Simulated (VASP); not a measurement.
# Ca3Mg (Pm-3m) in VASP: a series of runs, part 2 of 2

VASP 6.6.1. The steps go on from the part before.

### Step 4. Single point, PBEsol

This run uses another cell than the first one, of 59.56 Å³/atom.

INCAR

```
SYSTEM = Ca3Mg
  PREC = Accurate
  ENCUT = 600
  EDIFF = 1E-6
  ISMEAR = 1
  SIGMA = 0.1
  LREAL = .False.
  LASPH = .True.
  NELM = 120
  ALGO = Normal
  ISIF = 2
  LWAVE = .False.
  LCHARG = .False.
  GGA = PS
  NBANDS = 24
  GGA_COMPAT = .False.
```

KPOINTS

```
regular mesh
0
Gamma
  4 4 4
  0 0 0
```

POSCAR

```
Ca3Mg
1.0
    6.1993823426      0.0000000000      0.0000000000
    0.0000000000      6.1993823426      0.0000000000
    0.0000000000      0.0000000000      6.1993823426
Mg Ca
1 3
Direct
    0.0000000000      0.0000000000      0.0000000000
    0.5000000000      0.0000000000      0.0000000000
    0.0000000000      0.0000000000      0.5000000000
    0.0000000000      0.5000000000      0.0000000000
```

Potentials or basis: VASP PAW PBE potentials, release 64 (Mg, Ca_sv).

On the command line:

```sh
> cat potpaw_PBE.64/Mg/POTCAR potpaw_PBE.64/Ca_sv/POTCAR > POTCAR
> mpirun -np 1 vasp_std > vasp.out
```

OUTCAR:

```text
SYSTEM = Ca3Mg
   PREC = Accurate
   ENCUT = 600
   EDIFF = 1E-6
   ISMEAR = 1
   LREAL = .False.
   LASPH = .True.
   NELM = 120
   ISIF = 2
   GGA = PS

 ion  position               nearest neighbor table
   1  0.000  0.000  0.000-   2 3.10   3 3.10   4 3.10   3 3.10   4 3.10   2 3.10
   2  0.500  0.000  0.000-   1 3.10   1 3.10
   3  0.000  0.000  0.500-   1 3.10   1 3.10
   4  0.000  0.500  0.000-   1 3.10   1 3.10

  LATTYP: Found a simple cubic cell.
 ALAT       =     6.1993823426

  Lattice vectors:

 A1 = (   6.1993823426,   0.0000000000,   0.0000000000)
 A2 = (   0.0000000000,   6.1993823426,   0.0000000000)
 A3 = (   0.0000000000,   0.0000000000,   6.1993823426)

Analysis of symmetry for initial positions (statically):
=====================================================================
 Subroutine PRICEL returns:
 Original cell was already a primitive cell.

 Routine SETGRP: Setting up the symmetry group for a
 simple cubic supercell.

 Subroutine GETGRP returns: Found 48 space group operations
 (whereof 48 operations were pure point group operations)
 out of a pool of 48 trial point group operations.

The static configuration has the point symmetry O_h .

Analysis of symmetry for dynamics (positions and initial velocities):
=====================================================================
 Subroutine PRICEL returns:
 Original cell was already a primitive cell.

 Routine SETGRP: Setting up the symmetry group for a
 simple cubic supercell.

 Subroutine GETGRP returns: Found 48 space group operations
 (whereof 48 operations were pure point group operations)
 out of a pool of 48 trial point group operations.

The dynamic configuration has the point symmetry O_h .

 Subroutine INISYM returns: Found 48 space group operations
 (whereof 48 operations are pure point group operations),
 and found     1 'primitive' translations

[... 100 lines left out ...]
   IALGO  =     38    algorithm
   IMIX   =      4    mixing-type and parameters
     AMIX     =   0.40;   BMIX     =  1.00
     AMIX_MAG =   1.60;   BMIX_MAG =  1.00
  volume/ion in A,a.u.               =      59.56       401.96
  Fermi-wavevector in a.u.,A,eV,Ry     =   0.838384  1.584316  9.563372  0.702888
  Thomas-Fermi vector in A             =   1.952430
   LORBIT       =      0    0 simple, 1 ext, 2 COOP (PROOUT), +10 PAW based schemes
   GGA     = PS    functional components
   LHFCALC =     F    Hartree Fock is set to
   AEXX    =    0.0000 exact exchange contribution
   IVDW    =     0    specifies the selected vdW correction
   LEPSILON=     F    determine dielectric tensor
   LRPA    =     F    only Hartree local field effects (RPA)
 non-spin polarized calculation
 Methfessel and Paxton  Order N= 1 SIGMA  =   0.10
  energy-cutoff  :      600.00
  volume of cell :      238.26
 maximum number of plane-waves:      8025
 NGX is ok and might be reduce to    50
   NGX = 25   NGY = 25   NGZ = 25

 number of electron      32.0000001 magnetization

 Free energy of the ion-electron system (eV)
  ---------------------------------------------------
  ext. energy  EPLUGINS =         0.00000000
  ---------------------------------------------------
  free energy    TOTEN  =        -5.83734353 eV

  energy without entropy =       -5.83466875  energy(sigma->0) =       -5.83645194

 E-fermi :   0.4099     XC(G=0):  -6.2693

 val. band max:        0.4021593105   @ k =   0.5000   0.0000   0.0000
 cond. band min:       0.4431091978   @ k =   0.2500   0.0000   0.0000
 fundamental gap:      0.0409498873
 Fermi energy:         0.4099401372

 k-point     1 :       0.0000    0.0000    0.0000
  band No.  band energies     occupation
      1     -42.1416      2.00000
      2     -42.1390      2.00000
      3     -42.1390      2.00000
      4     -23.2350      2.00000
      5     -23.2350      2.00000
      6     -23.2350      2.00000
[... 259 lines left out ...]
     23       2.1702     -0.00000
     24       2.2058     -0.00000

------------------------ aborting loop because EDIFF is reached ----------------------------------------

  FORCE on cell =-STRESS in cart. coord.  units (eV):
  Direction    XX          YY          ZZ          XY          YZ          ZX
  --------------------------------------------------------------------------------------
  -------------------------------------------------------------------------------------
  Total       -0.2217650     -0.2217650     -0.2217650     -0.0000000     -0.0000000      0.0000000
  in kB       -1.4912771     -1.4912771     -1.4912771     -0.0000000     -0.0000000      0.0000000
  external PRESSURE =      -1.4912771 kB  Pullay stress =       0.0000000 kB

 VOLUME and BASIS-vectors are now :
 -----------------------------------------------------------------------------
  energy-cutoff  :      600.00
  volume of cell :      238.26
      direct lattice vectors                 reciprocal lattice vectors
     6.199382343  0.000000000  0.000000000     0.161306392  0.000000000  0.000000000
     0.000000000  6.199382343  0.000000000     0.000000000  0.161306392  0.000000000
     0.000000000  0.000000000  6.199382343     0.000000000  0.000000000  0.161306392

 POSITION                                       TOTAL-FORCE (eV/Angst)
 -----------------------------------------------------------------------------------
      0.00000      0.00000      0.00000         0.000000      0.000000      0.000000
      3.09969      0.00000      0.00000         0.000000      0.000000      0.000000
      0.00000      0.00000      3.09969         0.000000      0.000000      0.000000
      0.00000      3.09969      0.00000         0.000000      0.000000      0.000000
 -----------------------------------------------------------------------------------
    total drift:                                0.000000      0.000000     -0.000000

  FREE ENERGIE OF THE ION-ELECTRON SYSTEM (eV)
  ---------------------------------------------------
  free  energy   TOTEN  =        -5.8373435315 eV

  energy  without entropy=       -5.8346687481  energy(sigma->0) =       -5.83645194
```

stdout:

```text
POSCAR found type information on POSCAR MgCa
 POSCAR found :  2 types and       4 ions
 scaLAPACK will be used
 -----------------------------------------------------------------------------
|                                                                             |
|                                                                             |
|     You enforced a specific xc type in the INCAR file but a different       |
|     I HOPE YOU KNOW WHAT YOU ARE DOING!                                     |
|                                                                             |
 -----------------------------------------------------------------------------

 LDA part: xc-table for (Slater+PW92), standard interpolation
 POSCAR, INCAR and KPOINTS ok, starting setup
 FFT: planning ... GRIDC
 FFT: planning ... GRID_SOFT
 FFT: planning ... GRID
 WAVECAR not read
 entering main loop
```

It took 58 s on 1 thread of Intel Xeon 8481C, shared host; peak memory 0.37 GiB.

Results:

* Free energy: -5.8373 eV
* Pressure: -0.1 GPa
* Band gap on the k mesh: zero (bands 16 and 17 overlap by 0.23 eV)

Caveat: the PAW data sets were made with another functional, which shifts forces and pressure a little.

### Step 5. Single point, PBEsol

This run uses another cell than the first one, of 35.00 Å³/atom.

INCAR

```
  PREC = Accurate
  ENCUT = 600
  EDIFF = 1E-6
  ISMEAR = 1
  SIGMA = 0.1
  LREAL = F
  LASPH = T
  NELM = 120
  ALGO = Normal
  ISIF = 2
  LWAVE = F
  LCHARG = T
  GGA = PS
  LELF = T
  LVHAR = T
  NBANDS = 24
  GGA_COMPAT = F
```

KPOINTS

```
Automatic mesh
0
Gamma
  5 5 5
```

POSCAR

```
Ca3Mg
1.0
    5.1925495350      0.0000000000      0.0000000000
    0.0000000000      5.1925495350      0.0000000000
    0.0000000000      0.0000000000      5.1925495350
Mg Ca
1 3
Direct
    0.0000000000      0.0000000000      0.0000000000
    0.0000000000      0.5000000000      0.5000000000
    0.5000000000      0.0000000000      0.5000000000
    0.5000000000      0.5000000000      0.0000000000
```

On the command line:

```sh
> cat potpaw_PBE.64/Mg/POTCAR potpaw_PBE.64/Ca_sv/POTCAR > POTCAR
> mpirun -np 1 vasp_std > vasp.out
```

Wall time 48 s (1 thread of Intel Xeon 8481C, shared host); peak memory 0.26 GiB.

It converged, with:

```
Free energy            : -8.1696 eV
Pressure               : 0.1 GPa
Band gap on the k mesh : zero (bands 16 and 17 overlap by 0.46 eV)
```

Levels at points of the mesh, in eV from the Fermi level:
```tsv
k point	band 13	band 14	band 15	band 16	band 17	band 18	band 19	band 20
(0.00, 0.00, 0.00)	-4.63	-1.02	0.09	0.09	0.92	0.92	0.92	0.94
```

Caveat: the PAW data sets were made with another functional, which shifts forces and pressure a little.

### Step 6. Single point, PBEsol

This run uses another cell than the first one, of 57.23 Å³/atom.

INCAR

```
SYSTEM = Ca3Mg
  ALGO = Normal
  EDIFF = 1E-6
  ENCUT = 600
  GGA = PS
  GGA_COMPAT = .False.
  ISIF = 2
  ISMEAR = 1
  LASPH = .True.
  LCHARG = .True.
  LELF = .True.
  LREAL = .False.
  LVHAR = .True.
  LWAVE = .False.
  NBANDS = 24
  NELM = 120
  PREC = Accurate
  SIGMA = 0.1
```

KPOINTS

```
k-points
0
Gamma
  4 4 4
  0 0 0
```

POSCAR

```
Ca3Mg
1.0
    6.1172616488      0.0000000000      0.0000000000
    0.0000000000      6.1172616488      0.0000000000
    0.0000000000      0.0000000000      6.1172616488
Mg Ca
1 3
Direct
    0.0000000000      0.0000000000      0.0000000000
    0.5000000000      0.0000000000      0.0000000000
    0.0000000000      0.0000000000      0.5000000000
    0.0000000000      0.5000000000      0.0000000000
```

Potentials or basis: VASP PAW PBE potentials, release 64 (Mg, Ca_sv).

On the command line:

```sh
> cat potpaw_PBE.64/Mg/POTCAR potpaw_PBE.64/Ca_sv/POTCAR > POTCAR
> mpirun -np 1 vasp_std > vasp.out
```

Run time: 88 s. Hardware: 1 thread of Intel Xeon 8481C, shared host; peak memory 0.37 GiB.

Results (log left out):

```
Free energy            : -5.8330 eV
Pressure               : 0.3 GPa
Band gap on the k mesh : zero (bands 16 and 17 overlap by 0.26 eV)
```

Levels at points of the mesh, in eV from the Fermi level:
```
           k point  band 14  band 15  band 16  band 17  band 18  band 19
(0.00, 0.00, 0.00)    -0.78     0.10     0.10     0.10     0.28     0.28
(0.50, 0.00, 0.00)    -2.02    -0.04     0.00     0.00     0.72     0.72
(0.50, 0.50, 0.00)    -1.70    -1.70    -0.33    -0.16     0.97     0.97
(0.50, 0.50, 0.50)    -1.50    -1.50    -1.50     0.28     0.28     0.28
```

Caveat: the PAW data sets were made with another functional, which shifts forces and pressure a little.

### Step 7. Single point, PBEsol

This run uses another cell than the first one, of 58.40 Å³/atom.

INCAR

```
SYSTEM = Ca3Mg
ALGO     = Normal         ! electronic algorithm
EDIFF    = 1E-6           ! SCF threshold, eV
ENCUT    = 600            ! plane-wave cutoff, eV
GGA      = PS             ! functional
GGA_COMPAT= .FALSE.      
ISIF     = 2              ! what is computed and relaxed
ISMEAR   = 1              ! smearing method
LASPH    = .TRUE.         ! aspherical terms in the spheres
LCHARG   = .FALSE.        ! write CHGCAR
LREAL    = .FALSE.        ! projectors in reciprocal space
LWAVE    = .FALSE.        ! write WAVECAR
NBANDS   = 24             ! bands
NELM     = 120            ! most SCF steps
PREC     = Accurate       ! precision mode
SIGMA    = 0.1            ! smearing width, eV
```

KPOINTS

```
k-points
0
G
  4 4 4
  0 0 0
```

POSCAR

```
Ca3Mg
1.0
    6.1585957516      0.0000000000      0.0000000000
    0.0000000000      6.1585957516      0.0000000000
    0.0000000000      0.0000000000      6.1585957516
Mg Ca
1 3
Direct
    0.0000000000      0.0000000000      0.0000000000
    0.5000000000      0.0000000000      0.0000000000
    0.0000000000      0.0000000000      0.5000000000
    0.0000000000      0.5000000000      0.0000000000
```

On the command line:

```sh
> cat potpaw_PBE.64/Mg/POTCAR potpaw_PBE.64/Ca_sv/POTCAR > POTCAR
> mpirun -np 1 vasp_std > vasp.out
```

It took 82 s on 1 thread of Intel Xeon 8481C, shared host; peak memory 0.37 GiB.

The run converged. Its results:

```yaml
Free_energy: -5.8384 eV
Pressure: 0.1 GPa
Band_gap_on_the_k_mesh: zero (bands 16 and 17 overlap by 0.24 eV)
```

Levels at points of the mesh, in eV from the Fermi level:
```tsv
k point	band 13	band 14	band 15	band 16	band 17	band 18	band 19	band 20
(0.00, 0.00, 0.00)	-4.18	-0.76	0.09	0.09	0.09	0.27	0.27	0.66
(0.50, 0.00, 0.00)	-3.69	-2.01	-0.04	-0.01	-0.01	0.73	0.73	0.80
(0.50, 0.50, 0.00)	-3.15	-1.69	-1.69	-0.31	-0.15	0.97	0.97	1.07
(0.50, 0.50, 0.50)	-2.56	-1.49	-1.49	-1.49	0.28	0.28	0.28	0.37
```

Caveat: the PAW data sets were made with another functional, which shifts forces and pressure a little.

### Step 8. The runs side by side

```csv
task,cell,k mesh,gap on the mesh (eV),pressure (GPa)
relaxation of cell and atoms,"relaxed from a = 5.290 Å, 4 atoms, atomic positions A",4 × 4 × 4,none,0.0
single point,"a = 6.159 Å, 4 atoms, atomic positions B",4 × 4 × 4,none,0.1
single point,"a = 6.199 Å, 4 atoms, atomic positions B",4 × 4 × 4,none,-0.1
single point,"a = 5.193 Å, 4 atoms, atomic positions A",5 × 5 × 5,none,0.1
single point,"a = 6.117 Å, 4 atoms, atomic positions B",4 × 4 × 4,none,0.3
```

Alike in all rows: level PBEsol; potentials or basis VASP PAW PBE potentials, release 64 (Mg, Ca_sv); no spin polarisation; cutoff (eV) 600; smearing methfessel-paxton 0.1 eV.

Caveats: the PAW data sets were made with another functional, which shifts forces and pressure a little; the highest band is partly filled, so the run has too few bands (at least some runs).

Total energies depend on the potentials used, so only differences within one code and one set of settings carry meaning.

The gap in the log of VASP goes by the Fermi energy; the results here count the filled bands.